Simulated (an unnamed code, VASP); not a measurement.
**AsP (honeycomb PAs, 2 layers, AA' stacking) in two plane-wave programs**

One calculation is typed for both programs; each brings its own data sets. How far apart do they land? Of the first pair: The structure shown is the start of the unnamed-code relaxation below; VASP solves that cell, so the two are compared at the walk's first step.

Method: plane waves, with VASP 6.6.1 beside it; PBE with D3(BJ), in the unnamed code.

## 1. Set-up

The cell holds 4 atoms: 2 As and 2 P. Cell: a = 3.440 Å, b = 3.440 Å, c = 22.940 Å, α = 90.0°, β = 90.0°, γ = 120.0°. Vacuum lies along c.

## 2. The unnamed code: relaxation, PBE with D3(BJ)

The unnamed code runs on its default PAW (the set named soft_2) files.

The two programs are compared at the cell with which this relaxation starts, whose forces are those of its first step.

Input file input.yaml:

```yaml
crystal:
  lattice:
    - [3.44, 0.0, 0.0]
    - [-1.72, 2.979127389, 0.0]
    - [0.0, 0.0, 22.94]
  atoms:
    - { symbol: As, position: [0.6666666667, 0.3333333333, 0.3705318221] }
    - { symbol: P, position: [0.3333333333, 0.6666666667, 0.4280732345] }
    - { symbol: As, position: [0.3333333333, 0.6666666667, 0.5719267655] }
    - { symbol: P, position: [0.6666666667, 0.3333333333, 0.6294681779] }
kpoints:
  mp_grid: { grid: [12, 12, 1] }
hamiltonian:
  xc: pbe
  dispersion: d3bj
scf:
  occupations: { method: fermi_dirac, width: 0.05 }
  convergence: { dr2_threshold: 1.0e-08 }
efield:
  axis: 3
  dipole_correction: true
  ramp_position: 0.97
  ramp_width: 0.04
relax:
  f_tol: 0.01
  cell: { fix: [c, alpha, beta] }
output:
  write_potential: true
  write_density: true
  volumetric_format: npy
```

On the command line:

```console
$ dft run input.yaml --threads 4 --pin off --max-ram 8192MiB --backend cpu --events-out ev --progress --plain --runs-dir out
```

Numbers of over 12 decimals in the logs are rounded to 6 here.

Log:

```text
Warning: relax.cell: scf.convergence.dr2_threshold = 1e-8 eV is looser than the 4e-10 eV advised for a relaxation that steers and ends on the stress (1e-10 eV for each atom of the cell: 4). What an SCF threshold leaves in a stress goes as its square root, and in the free energy as the threshold itself, and one threshold admits the most on a small cell: [figures from the program's tests cut] Set scf.convergence.dr2_threshold to 4e-10 eV or tighter. The threshold is an SCF's pass mark: one that does not reach it within its budget of iterations ends unconverged, or closes short of it on a stop that the run arms, and scf.convergence.dr2_threshold's page says what that costs each kind of run
Engine: dft, x86_64-unknown-linux-gnu
Pseudopotentials: kind: paw
Pseudopotential: As, paw, valence charge 15, recommended cutoff 420 eV (normal), As.paw
Pseudopotential: P, paw, valence charge 5, recommended cutoff 420 eV (normal), P.paw
Functional definition: PBE
  parameter kappa = 0.804
  parameter beta = 0.066725
  exchange = pbe_x(kappa = kappa, mu = beta*pi^2/3)
  correlation = pbe_c(beta = beta)
Crystal: 4 atoms, lattice volume = 235.094 Å³
Basis set: ecut = 420 eV, 4553 PW (Γ), exchange–correlation on 48×48×320 points (8 copies of the dense FFT grid, shifted against one another)
Bands: 24, of which v1, the nominal top of the filled ones, is band 20 counted from 1 (19 counted from 0)
Symmetry: 6 space group operations
Space group: P3m1 (ITA 156), of the structure as read, at distance tolerance 6.2e-5 Å
k-points: 19 of 144 (time reversal used)
Non-local potential: As, projectors of the file, l = 0: 2, l = 1: 2, l = 2: 3, l = 3: 1
Non-local potential: P, projectors of the file, l = 0: 2, l = 1: 2, l = 2: 2
PAW form: soft (Blöchl's): semilocal exchange-correlation on the pseudo side does not see the compensation charge
PAW one-centre angular grid: As, 590 points (default); XC on 64 Gauss nodes
PAW one-centre angular grid: P, 110 points (default); XC on 64 Gauss nodes
Initial density: superposition of atomic densities (neutral atoms: chi_scale 0, normalization atom), corrected by the library's trained network
Initial wavefunctions: pseudopotential atomic-orbital guess
Functional: x = pbe(κ = 0.804, μ = 0.219515), c = pbe(β = 0.066725)
SCF iter   1: F=—  HF=-11224.308847 eV  |F-HF|=—  |Δ(HF+E_count)|=         —  Δρ=1.58e-3  dr2=7.57e-2  ethr=1.77e-3  p=-0.010 e·Å  D=-7.91e-3 V/Å  ΔV_dip=0.18 eV  dr2_dipole=2.68e-2  V_vac-E_F(+/−)=4.70/4.52 eV  ⟨swp⟩=8.2  Hψ=2468  notcnv=0
efield: sawtooth ramp at fractional position 0.9700 (set: `efield.ramp_position`, or a place that a band, a saddle search or an elastic batch's reference lends), width 0.0400; the density the first Hamiltonian is built on has a dipole p = -0.010 e·Å; the dipole correction subtracts the counter field D = -7.91e-3 V/Å, which shifts the + side's vacuum level by +0.18 eV against the − side's; the planar-averaged density in the ramp window peaks in size at 1.2e-5 e/Å³
preconditioner: auto → none  [insulator: Δε(μ)=0.847 eV  Ē_g=8.486 eV  σ=0.050 eV  W_gap=1.00  n_scr=14 (ndim 8)  ℏωp=10.8 eV  f_vac=0.582  D(μ)=0.00/eV (n_scr^D=0)  ε∞_Penn≈2.6]
SCF iter   2: F=—  HF=-11224.412456 eV  |F-HF|=—  |Δ(HF+E_count)|=   1.04e-1  Δρ=5.62e-3  dr2=9.39e-1  ethr=1.89e-4  p=-0.142 e·Å  D=-1.09e-1 V/Å  ΔV_dip=2.51 eV  dr2_dipole=3.72e-1  V_vac-E_F(+/−)=6.19/3.68 eV  ⟨swp⟩=4.0  Hψ=957  notcnv=0  recentre
preconditioner: auto → LDOS  [insulator: Δε(μ)=0.203 eV  Ē_g=8.339 eV  σ=0.050 eV  W_gap=0.73  n_scr=14 (ndim 8)  ℏωp=10.8 eV  f_vac=0.580  D(μ)=0.71/eV (n_scr^D=4)  ε∞_Penn≈2.7  β→1.0]
SCF iter   3: F=—  HF=-11224.300867 eV  |F-HF|=—  |Δ(HF+E_count)|=   1.12e-1  Δρ=9.03e-4  dr2=2.10e-2  ethr=1.89e-4  p=-0.027 e·Å  D=-2.11e-2 V/Å  ΔV_dip=0.48 eV  dr2_dipole=8.36e-3  V_vac-E_F(+/−)=4.90/4.42 eV  ⟨swp⟩=3.7  Hψ=872  notcnv=0
SCF iter   4: F=—  HF=-11224.298395 eV  |F-HF|=—  |Δ(HF+E_count)|=   2.47e-3  Δρ=4.33e-4  dr2=3.85e-3  ethr=5.25e-5  p=-0.048 e·Å  D=-3.66e-2 V/Å  ΔV_dip=0.84 eV  dr2_dipole=2.34e-4  V_vac-E_F(+/−)=5.11/4.27 eV  ⟨swp⟩=2.3  Hψ=690  notcnv=0
SCF iter   5: F=—  HF=-11224.297969 eV  |F-HF|=—  |Δ(HF+E_count)|=   4.26e-4  Δρ=2.35e-4  dr2=3.95e-4  ethr=9.63e-6  p=-0.050 e·Å  D=-3.87e-2 V/Å  ΔV_dip=0.89 eV  dr2_dipole=6.92e-5  V_vac-E_F(+/−)=5.17/4.29 eV  ⟨swp⟩=2.0  Hψ=538  notcnv=0
SCF iter   6: F=—  HF=-11224.297946 eV  |F-HF|=—  |Δ(HF+E_count)|=   2.32e-5  Δρ=8.95e-5  dr2=2.80e-5  ethr=9.88e-7  p=-0.052 e·Å  D=-4.01e-2 V/Å  ΔV_dip=0.92 eV  dr2_dipole=1.00e-7  V_vac-E_F(+/−)=5.19/4.27 eV  ⟨swp⟩=2.3  Hψ=616  notcnv=0
[...]
Crystal: 4 atoms, lattice volume = 232.508 Å³
iter 1 solved again at ethr=2.63e-7 eV; its pass at ethr=3.10e-3 eV (dr2=1.05e-4 eV) is discarded
SCF iter   1: F=—  HF=-11224.381576 eV  |F-HF|=—  |Δ(HF+E_count)|=         —  Δρ=3.27e-4  dr2=1.11e-4  ethr=2.63e-7  p=-0.054 e·Å  D=-4.23e-2 V/Å  ΔV_dip=0.97 eV  dr2_dipole=2.99e-9  V_vac-E_F(+/−)=5.34/4.37 eV  ⟨swp⟩=3.0  Hψ=2700  notcnv=0
[...]
SCF 6 converged in 7 iterations: F = -11224.381559 eV  dr2 = 3.93e-9
relax step   6: F+E_penalty+E_count = -11224.38155911 eV  Δ(F+E_penalty+E_count) = -5.479e-5 eV  max|allowed force component| = 1.146e-3 eV/Å  Δτ_max = 0.0068 Å  P = -0.008 GPa  Ω = 232.508 Å³  energy of the carried Pulay correction = +1.229e-4 eV  fix = [c, alpha, beta]  reactions: c -0.006 GPa  (7 SCF iters, accepted)
Initial wavefunctions: pseudopotential atomic-orbital guess (no wavefunctions were taken with the density)
iter 1 solved again at ethr=1.08e-6 eV; its pass at ethr=3.10e-3 eV (dr2=4.31e-4 eV) is discarded
SCF iter   1: F=—  HF=-11224.381474 eV  |F-HF|=—  |Δ(HF+E_count)|=         —  Δρ=4.98e-6  dr2=1.90e-8  ethr=1.08e-6  p=-0.054 e·Å  D=-4.23e-2 V/Å  ΔV_dip=0.97 eV  dr2_dipole=1.17e-9  V_vac-E_F(+/−)=5.34/4.37 eV  ⟨swp⟩=3.3  Hψ=3690  notcnv=0
efield: sawtooth ramp at fractional position 0.9700 (set: `efield.ramp_position`, or a place that a band, a saddle search or an elastic batch's reference lends), width 0.0400; the density the first Hamiltonian is built on has a dipole p = -0.054 e·Å; the dipole correction subtracts the counter field D = -4.23e-2 V/Å, which shifts the + side's vacuum level by +0.97 eV against the − side's; the planar-averaged density in the ramp window peaks in size at 7.6e-8 e/Å³
eigensolver tolerance schedule: the retry pair's looser diagonalisation over-reported the residual by 22689.44 of it (diagonalisation noise at an unbounded share of the residual, at the tolerance the schedule requests for it); recorded, not acted on — ethr = c·dr2/N_el stays at c = 1.0e-1
SCF iter   2: F=—  HF=-11224.381450 eV  |F-HF|=—  |Δ(HF+E_count)|=   2.42e-5  Δρ=2.47e-6  dr2=3.23e-8  ethr=4.75e-11  p=-0.054 e·Å  D=-4.23e-2 V/Å  ΔV_dip=0.97 eV  dr2_dipole=1.26e-8  V_vac-E_F(+/−)=5.34/4.37 eV  ⟨swp⟩=4.2  Hψ=1382  notcnv=0
SCF iter   3: F=—  HF=-11224.381450 eV  |F-HF|=—  |Δ(HF+E_count)|=   3.99e-8  Δρ=3.85e-6  dr2=2.43e-7  ethr=4.75e-11  p=-0.054 e·Å  D=-4.24e-2 V/Å  ΔV_dip=0.97 eV  dr2_dipole=9.98e-8  V_vac-E_F(+/−)=5.34/4.37 eV  ⟨swp⟩=3.5  Hψ=1028  notcnv=0  recentre
SCF iter   4: F=-11224.381450 eV  HF=-11224.381450 eV  |F-HF|=1.42e-10  |Δ(HF+E_count)|=   3.81e-8  Δρ=6.79e-7  dr2=5.72e-10  ethr=2.50e-11  p=-0.054 e·Å  D=-4.23e-2 V/Å  ΔV_dip=0.97 eV  dr2_dipole=5.38e-11  V_vac-E_F(+/−)=5.34/4.37 eV  ⟨swp⟩=8.7  Hψ=3524  notcnv=0
SCF 7 converged in 4 iterations: F = -11224.381450 eV  dr2 = 5.72e-10
relax step   7: F+E_penalty+E_count = -11224.38144990 eV  Δ(F+E_penalty+E_count) = +1.092e-4 eV  max|allowed force component| = 1.139e-3 eV/Å  Δτ_max = 0.0000 Å  P = -0.009 GPa  Ω = 232.508 Å³  fix = [c, alpha, beta]  reactions: c -0.006 GPa  stress off target by 1.04e-2 GPa on what of the cell is left free  SCF on the basis re-selected at this cell (its energy is not comparable with the rows above)  (4 SCF iters)
basis re-selected at this cell: Δ(F+E_penalty+E_count) = +1.092e-4 eV, ΔP = -0.001 GPa vs the last step (what re-selecting the basis moved, of the pressure what is left beyond the Pulay correction that the steps carried, after the strain that the cell walked since its last selection, with what the two solves' SCF thresholds leave and, on support functions, any second-order correction that the steps lacked; it is no m [...]
SCF converged after 4 iterations
Free energy (F): -11224.381450 eV
Harris-Foulkes:  -11224.381450 eV  (|F-HF|=1.42e-10)
Internal energy: -11224.381449 eV  (E = F + TS)
E sigma→0 (E₀):  -11224.381450 eV
Entropy (-TS):   -0.000001 eV (-0.000 meV/atom)
Fermi energy:    0.000226 eV
Dipole field:    D = -0.042310 V/Å  (p = -0.054364 e·Å, saw-weighted, corrected)
Work function:   Φ+ = 5.3388 eV   Φ− = 4.3683 eV
Levels:          The Fermi level and band energies are counted from a zero that moves with the ramp; work functions are not
--- Per-component energies (eV) ---
  E_band       = -840.190996
  E_kinetic    = 342.674267
  E_local      = -23966.037894  (includes V_loc(G=0)·N_el)
  E_nonlocal   = -1272.741420
  E_hartree    = 11941.609845
  E_xc         = -279.512124
  E_vxc        = -277.267166  (∫ρ·V_xc dr)
  E_paw        = -4808.356856  (= ΣΔE_a)
  E_vpaw       = 450.130440  (= ΣTr[D̂ρ^β])
  E_aug_tail   = 0.000023  (compensation charges beyond the density's cutoff)
  E_efield     = 0.001150  (sawtooth field / dipole correction)
  E_vefield    = -0.170069  (∫n·V_field dr)
  E_ewald      = 6818.978069
  E_disp       = -0.996509  (pairwise vdW)
  E_smearing   = -0.000001  (= −TS)
  E_closure    = 0.000000  (closes the sum)
  Σ components = -11224.381450   (vs F -11224.381450, Δ=0.00e0)
--- Forces (eV/Å), atoms counted from 1 ---
  atom   1  As     0.00000000    -0.00000000     0.00106395
  atom   2  P     -0.00000000     0.00000000    -0.00113924
  atom   3  As    -0.00000000     0.00000000     0.00094894
  atom   4  P      0.00000000    -0.00000000    -0.00087449
  max |Σ_I F_I| component: 8.35e-7 eV/Å
--- Stress (GPa, compression-positive) ---
       -0.010379      -0.000000      -0.000000
       -0.000000      -0.010379      -0.000000
       -0.000000      -0.000000      -0.006178
  P = ⅓ Tr σ = -0.0090 GPa (-0.090 kbar)
--- Band table (eV; the first three rows and the last of 19) ---
  k-point 0: bands = [... 16 lower, -1.0936, -0.8664, -0.6180, -0.6180, 1.7748, 2.3315, 2.6799, 2.6799]
  k-point 1: bands = [... 16 lower, -1.5098, -1.3241, -0.8487, -0.8078, 2.1125, 2.6132, 2.8624, 2.9350]
  k-point 2: bands = [... 16 lower, -1.8290, -1.7289, -1.3537, -0.7115, 1.5117, 2.0174, 3.4323, 3.7321]
  k-point 18: bands = [... 16 lower, -3.1577, -3.0734, -2.5260, -2.4759, 0.8483, 1.4420, 3.6798, 3.7128]
--- Relaxed structure (6 steps of the walk, 6 accepted, 1 SCFs on fresh bases) ---
  F+E_penalty+E_count = -11224.38144990 eV   max|allowed force component| = 1.139e-3 eV/Å   (the final SCF, on the basis selected at the relaxed cell)
  cell:  # Å, volume = 232.5083 Å³
    - [3.421032, 0, 0]
    - [-1.710516, 2.962701, 0]
    - [0, 0, 22.94]
  atoms:
    - { symbol: As, position: [0.666667, 0.333333, 0.357535] }
    - { symbol: P, position: [0.333333, 0.666667, 0.415281] }
    - { symbol: As, position: [0.333333, 0.666667, 0.584706] }
    - { symbol: P, position: [0.666667, 0.333333, 0.642478] }
```

Wall time 21 s (4 threads of Intel Xeon Platinum 8488C (Sapphire Rapids), shared host); peak memory 0.68 GiB.

The column dr2 measures how far the density is from self-consistency, as an energy; F and HF (Harris–Foulkes) agree once it is small.

## 3. VASP: single point, PBE with D3(BJ), start cell, pair 1

The same cell, functional, mesh and smearing now go to VASP, with its own data sets.

Lines of VASP's logs that name or quote its potential files are left out.

Input file INCAR:

```
SYSTEM = AsP
PREC = Accurate
ENCUT = 400
EDIFF = 1E-06
NELM = 120
ISMEAR = -1
SIGMA = 0.05
LREAL = .FALSE.
ALGO = Normal
GGA = PE
IVDW = 12
NBANDS = 16
LORBIT = 11
LWAVE = .FALSE.
LCHARG = .FALSE.
ISIF = 2
LDIPOL = .TRUE.
IDIPOL = 3
DIPOL = 0.5 0.5 0.5
LVHAR = .TRUE.
LASPH = .TRUE.
GGA_COMPAT = .FALSE.
EFERMI = MIDGAP
NELMDL = -8
KPAR = 2
```

Input file POSCAR:

```
AsP
1.0
    3.4400000000      0.0000000000      0.0000000000
   -1.7200000000      2.9791270000      0.0000000000
    0.0000000000      0.0000000000     22.9400000000
As P
2 2
Direct
    0.6666666107      0.3333332214      0.3705318221
    0.3333333893      0.6666667786      0.5719267655
    0.3333333893      0.6666667786      0.4280732345
    0.6666666107      0.3333332214      0.6294681779
```

Input file KPOINTS:

```
Automatic mesh
0
Gamma
12 12 1
0 0 0
```

Potentials, in the order of the species: As and P (PBE family, release 64).

On the command line:

```console
$ mpirun -np 2 vasp_std
```

Log:

```text
[banner, memory and clock lines left out]
running    2 mpi-ranks, on    1 nodes
 distrk:  each k-point on    1 cores,    2 groups
 distr:  one band on    1 cores,    1 groups

 POSCAR found type information on POSCAR AsP
 POSCAR found :  2 types and       4 ions
 LDA part: xc-table for (Slater+PW92), standard interpolation
 POSCAR, INCAR and KPOINTS ok, starting setup
 FFT: planning ... GRIDC
 FFT: planning ... GRID_SOFT
 FFT: planning ... GRID
 WAVECAR not read
 entering main loop
       N       E                     dE             d eps       ncg     rms          rms(c)
DAV:   1     0.110306369176E+03    0.11031E+03   -0.59259E+03   608   0.743E+02
DAV:   2    -0.863499136958E+01   -0.11894E+03   -0.11460E+03   864   0.147E+02
DAV:   3    -0.196910497847E+02   -0.11056E+02   -0.11002E+02   896   0.535E+01
DAV:   4    -0.199055857490E+02   -0.21454E+00   -0.21424E+00   832   0.900E+00
DAV:   5    -0.199109707510E+02   -0.53850E-02   -0.53829E-02   896   0.135E+00
DAV:   6    -0.199111911802E+02   -0.22043E-03   -0.22043E-03   872   0.258E-01
DAV:   7    -0.199111964382E+02   -0.52581E-05   -0.52580E-05   904   0.344E-02
DAV:   8    -0.199111967651E+02   -0.32685E-06   -0.32709E-06   752   0.746E-03    0.703E+00
DAV:   9    -0.197397564336E+02    0.17144E+00   -0.38789E-01   768   0.435E+00    0.435E+00
DAV:  10    -0.197028369543E+02    0.36919E-01   -0.31627E-01   752   0.341E+00    0.754E-01
DAV:  11    -0.196930289163E+02    0.98080E-02   -0.80602E-02   784   0.196E+00    0.241E-01
DAV:  12    -0.196933684548E+02   -0.33954E-03   -0.95489E-03   840   0.555E-01    0.171E-01
DAV:  13    -0.196934833420E+02   -0.11489E-03   -0.14437E-03   792   0.210E-01    0.522E-02
DAV:  14    -0.196935216894E+02   -0.38347E-04   -0.24146E-04   856   0.100E-01    0.327E-02
[...]
DAV:  18    -0.196936416700E+02   -0.21867E-04   -0.25908E-06   632   0.650E-03    0.236E-03
DAV:  19    -0.196936590669E+02   -0.17397E-04   -0.31554E-06   608   0.551E-03    0.143E-03
DAV:  20    -0.196936639288E+02   -0.48619E-05   -0.97808E-07   664   0.264E-03    0.561E-04
DAV:  21    -0.196936665070E+02   -0.25782E-05   -0.27000E-07   624   0.149E-03    0.549E-04
DAV:  22    -0.196936708632E+02   -0.43562E-05   -0.86933E-08   552   0.103E-03    0.256E-04
DAV:  23    -0.196936738870E+02   -0.30238E-05   -0.14015E-07   608   0.920E-04    0.266E-04
DAV:  24    -0.196936752541E+02   -0.13670E-05   -0.56489E-08   528   0.672E-04    0.117E-04
DAV:  25    -0.196936756269E+02   -0.37285E-06   -0.78709E-09   432   0.295E-04
   1 F= -.20752662E+02 E0= -.20752627E+02  d E =-.702100E-04
```

From OUTCAR (step 3):

```text
ion  position               nearest neighbor table
   1  0.667  0.333  0.371-   3 2.38   3 2.38   3 2.38
   2  0.333  0.667  0.572-   4 2.38   4 2.38   4 2.38
   3  0.333  0.667  0.428-   1 2.38   1 2.38   1 2.38
   4  0.667  0.333  0.629-   2 2.38   2 2.38   2 2.38

  LATTYP: Found a hexagonal cell.
 ALAT       =     3.4400000000
 C/A-ratio  =     6.6686046512

 Subroutine GETGRP returns: Found  6 space group operations
 (whereof  6 operations were pure point group operations)

The static configuration has the point symmetry C_3v.

 Found     19 irreducible k-points:

   k-points           NKPTS =     19   k-points in BZ     NKDIM =     19   number of bands    NBANDS=     16

   dimension x,y,z NGX =    24 NGY =   24 NGZ =  150
   dimension x,y,z NGXF=    48 NGYF=   48 NGZF=  300

   ENCUT  =  400.0 eV  29.40 Ry    5.42 a.u.   5.61  5.61 37.41*2*pi/ulx,y,z

   NELECT =      20.0000    total number of electrons

 k-points in reciprocal lattice and weights: Automatic mesh
   0.00000000  0.00000000  0.00000000       0.007
   0.08333333  0.00000000  0.00000000       0.042
   0.16666667  0.00000000  0.00000000       0.042
   0.25000000  0.00000000  0.00000000       0.042
   0.33333333  0.00000000  0.00000000       0.042
   0.41666667  0.00000000  0.00000000       0.042
   0.50000000  0.00000000  0.00000000       0.021
   0.08333333  0.08333333  0.00000000       0.042
   0.16666667  0.08333333  0.00000000       0.083
[...]
0.33333333  0.25000000  0.00000000       0.083
   0.33333333  0.33333333  0.00000000       0.014

 dipolmoment           0.000000      0.000000      0.049766 electrons x Angstroem

 average (electrostatic) potential at core
       1 -56.4791       2 -56.0708       3 -90.4024       4 -89.9953

 E-fermi :  -1.0485

 k-point     1 :       0.0000    0.0000    0.0000
  band No.  band energies     occupation
    ...
      6      -2.3518      2.00000
      7      -2.3518      2.00000
      8      -1.9318      2.00000
      9      -1.9318      2.00000
     10      -1.6059      1.99997
     11       0.4698      0.00000
     12       1.0479      0.00000
     13       1.4093      0.00000
     14       1.4093      0.00000
     15       1.8499      0.00000
    ...

 k-point     2 :       0.0833    0.0000    0.0000
  band No.  band energies     occupation
    ...
      6      -3.2058      2.00000
      7      -2.8064      2.00000
      8      -2.5770      2.00000
      9      -2.1572      2.00000
     10      -1.5354      1.99988
     11       0.8252      0.00000
     12       1.3270      0.00000
     13       1.5788      0.00000
     14       1.6564      0.00000
     15       2.0702      0.00000
    ...

 k-point     3 :       0.1667    0.0000    0.0000
  band No.  band energies     occupation
    ...
      6      -4.2814      2.00000
      7      -3.1640      2.00000
      8      -3.0716      2.00000
      9      -2.6524      2.00000
     10      -1.4705      1.99957
     11       0.2334      0.00000
     12       0.7709      0.00000
     13       2.1347      0.00000
     14       2.4653      0.00000
     15       2.6126      0.00000
    ...

 Edisp (eV)   -1.05899

  Total      -0.28956    -0.28956     1.51156     0.00000     0.00000     0.00000
  in kB      -1.97340    -1.97340    10.30136     0.00000     0.00000     0.00000
  external pressure =        2.12 kB  Pullay stress =        0.00 kB

  energy-cutoff  :      400.00
  volume of cell :      235.09
      direct lattice vectors                 reciprocal lattice vectors
     3.440000000  0.000000000  0.000000000     0.290697674  0.167834402  0.000000000
    -1.720000000  2.979127000  0.000000000     0.000000000  0.335668805  0.000000000
     0.000000000  0.000000000 22.940000000     0.000000000  0.000000000  0.043591979

 POSITION                                       TOTAL-FORCE (eV/Angst)
 -----------------------------------------------------------------------------------
      1.72000      0.99304      8.50000        -0.000000      0.000000     -0.107751
      0.00000      1.98609     13.12000         0.000000      0.000000      0.257572
      0.00000      1.98609      9.82000        -0.000000      0.000000     -0.265533
      1.72000      0.99304     14.44000         0.000000     -0.000000      0.115712
 -----------------------------------------------------------------------------------
    total drift:                               -0.000000     -0.000002     -0.000394

  FREE ENERGIE OF THE ION-ELECTRON SYSTEM (eV)
  ---------------------------------------------------
  free  energy   TOTEN  =       -20.7526623257 eV

  energy  without entropy=      -20.7525921156  energy(sigma->0) =      -20.75262722

 vacuum level on the upper side and lower side of the slab         4.118         3.240

 total charge
# of ion       s       p       d       tot
------------------------------------------
    1        1.287   1.393   0.057   2.737
    2        1.293   1.396   0.057   2.746
    3        1.116   1.331   0.000   2.447
    4        1.109   1.329   0.000   2.438
--------------------------------------------------
tot          4.806   5.449   0.114  10.368

[... 3 further parts left out ...]
```

(Continued in part 2 of 2.)

[Lines on the potential files, build, host, timing and source positions are cut from VASP's logs without a mark.]

[Logs are printed without paths, hosts, clocks, repeated set-up lines and the standing remarks that a program may print on its own settings, such as how far it seeks lower states.]

[Hosts, paths, dates, database ids (printed as entryN), source tags and the programs' standing remarks are cut or masked in the printed files.]

[VASP runs that did not converge can be left out without a line of their own.]
